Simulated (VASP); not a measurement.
Given:

```
Ni2Y
1.0
    0.00000     3.57357     3.57357
    3.57357     0.00000     3.57357
    3.57357     3.57357     0.00000
Y Ni
2 4
Cartesian
  3.57357   3.57357   3.57357
  5.36035   5.36035   5.36035
  2.68018   2.68018   0.89339
  2.68018   0.89339   2.68018
  0.89339   0.89339   0.89339
  0.89339   2.68018   2.68018
```

Method: LDA (Ceperley-Alder, Perdew-Zunger), VASP's LDA PAW potentials (set 64) (plane waves; VASP). Run with 300 eV cut-off, 7×7×7 Γ-centred mesh, Fermi-Dirac smearing of 0.14 eV, potentials Y_sv Ni.

At this cut-off the stress carries a Pulay error, which pulls relaxed volumes low. Energy and stress use the plane-wave basis of the starting cell.

Question: The ions, cell shape and volume are relaxed. Which structure does the run end with?

Answer: 
```
Ni2Y
1.0
    0.00000     3.49446     3.49446
    3.49446     0.00000     3.49446
    3.49446     3.49446     0.00000
Y Ni
2 4
Direct
  0.50000   0.50000   0.50000
  0.75000   0.75000   0.75000
  0.12500   0.12500   0.62500
  0.12500   0.62500   0.12500
  0.12500   0.12500   0.12500
  0.62500   0.12500   0.12500
```
Space group Fd-3m (227), at a tolerance of 0.03 Å.

Question: How do energy and volume change from the first to the last step?

Answer: The energy (σ→0) changes by -29.7 meV/atom and the volume by -6.5 %, in 3 ionic steps.

The structure comes from a computed database's YNi2 entry (Fd-3m); how it stands against other phases isn't given here. This run relaxes it. Symmetry was kept, so distortions that lower it aren't found. The run is one of a series of settings (EDIFFG = -0.01, IBRION = 2, ISIF = 3, NSW = 50 against the base run), some of them coarse on purpose. The run is not spin-polarised, so no magnetic state was tried.
